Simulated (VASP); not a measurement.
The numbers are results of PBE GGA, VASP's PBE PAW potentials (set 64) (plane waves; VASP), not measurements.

Input for VASP

POSCAR:
```
Bi2Se3 bilayer
1.0
  4.1912701639   0.0000000000   0.0000000000
 -2.0956350819   3.6297463785   0.0000000000
  0.0000000000   0.0000000000  34.7938186434
Bi Se
4 6
Direct
  0.3333330000   0.6666670000   0.2970082067
  1.0000000000   0.0000000000   0.5914824971
  0.0000000000   0.0000000000   0.4085175029
  0.6666670000   0.3333330000   0.7029917933
  1.0000000000   0.0000000000   0.2522579834
  0.6666670000   0.3333330000   0.3528253132
  0.3333330000   0.6666670000   0.4533990161
  0.6666670000   0.3333330000   0.5466009839
  0.3333330000   0.6666670000   0.6471746868
  0.0000000000   1.0000000000   0.7477420166
```

File KPOINTS:
```
Automatic mesh
0
Gamma
12 12 1
0 0 0
```

INCAR:
```
SYSTEM = Bi2Se3 bilayer
PREC = Normal
ENCUT = 400
EDIFF = 1E-6
NELM = 100
ALGO = Normal
LREAL = .FALSE.
LASPH = .TRUE.
ISMEAR = 0
SIGMA = 0.05
GGA = PE
LMAXMIX = 4
LWAVE = .FALSE.
LCHARG = .FALSE.
NELMIN = 4
LVHAR = .TRUE.
LORBIT = 11
```

POTCAR, in this order: Bi_d Se (PBE.64 set). Program: vasp_std. Read from the step before: WAVECAR.

The run wrote:

### OSZICAR
```
       N       E                     dE             d eps       ncg     rms          rms(c)
DAV:   1    -0.404618227787E+02   -0.40462E+02   -0.44218E-04  2209   0.159E-01    0.726E-04
DAV:   2    -0.404618228285E+02   -0.49775E-07   -0.29057E-07  1385   0.618E-03    0.359E-04
DAV:   3    -0.404618228329E+02   -0.44602E-08   -0.89485E-08  1152   0.279E-03    0.203E-04
DAV:   4    -0.404618228198E+02    0.13128E-07   -0.42433E-08  1124   0.213E-03
   1 F= -.40461823E+02 E0= -.40461823E+02  d E =-.138945E-13
```

OUTCAR:
```
------------------------ aborting loop because EDIFF is reached ----------------------------------------
  FORCE on cell =-STRESS in cart. coord.  units (eV):
  Direction    XX          YY          ZZ          XY          YZ          ZX
  --------------------------------------------------------------------------------------
  Total        0.0551925      0.0551925      0.4474807      0.0000000      0.0000000      0.0000000
  in kB        0.1670577      0.1670577      1.3544434      0.0000000      0.0000000      0.0000000
  external PRESSURE =       0.5628529 kB  Pullay stress =       0.0000000 kB
  volume of cell :      529.33
      direct lattice vectors                 reciprocal lattice vectors
     4.191270164  0.000000000  0.000000000     0.238591158  0.137750671  0.000000000
    -2.095635082  3.629746379  0.000000000     0.000000000  0.275501342  0.000000000
     0.000000000  0.000000000 34.793818643     0.000000000  0.000000000  0.028740737
 POSITION                                       TOTAL-FORCE (eV/Angst)
 -----------------------------------------------------------------------------------
     -0.00000      2.41983     10.33405         0.000000      0.000000     -0.025670
      0.00000      0.00000     20.57993         0.000000      0.000000     -0.027779
      0.00000      0.00000     14.21388         0.000000     -0.000000      0.027779
      2.09564      1.20991     24.45977        -0.000000     -0.000000      0.025670
      0.00000      0.00000      8.77702         0.000000     -0.000000     -0.021076
      2.09564      1.20991     12.27614        -0.000000     -0.000000     -0.007913
     -0.00000      2.41983     15.77548        -0.000000      0.000000      0.014234
      2.09564      1.20991     19.01834         0.000000      0.000000     -0.014234
     -0.00000      2.41983     22.51768         0.000000      0.000000      0.007913
      0.00000      0.00000     26.01680         0.000000      0.000000      0.021076
 -----------------------------------------------------------------------------------
    total drift:                                0.000000      0.000000      0.000000
  FREE ENERGIE OF THE ION-ELECTRON SYSTEM (eV)
  ---------------------------------------------------
  free  energy   TOTEN  =       -40.4618228198 eV

  energy  without entropy=      -40.4618228198  energy(sigma->0) =      -40.46182282

 total charge

# of ion       s       p       d       tot
------------------------------------------
    1        1.623   1.038   9.958  12.618
    2        1.622   1.039   9.957  12.619
    3        1.622   1.039   9.957  12.619
    4        1.623   1.038   9.958  12.618
    5        1.482   2.272   0.018   3.772
    6        1.470   2.319   0.019   3.807
    7        1.485   2.267   0.018   3.770
    8        1.485   2.267   0.018   3.770
    9        1.470   2.319   0.019   3.807
   10        1.482   2.272   0.018   3.772
--------------------------------------------------
tot         15.363  17.870  39.939  73.172
```
(Selected blocks of OUTCAR.)

The cell is a sheet with vacuum, built from Bi2Se3 (tetradymite).
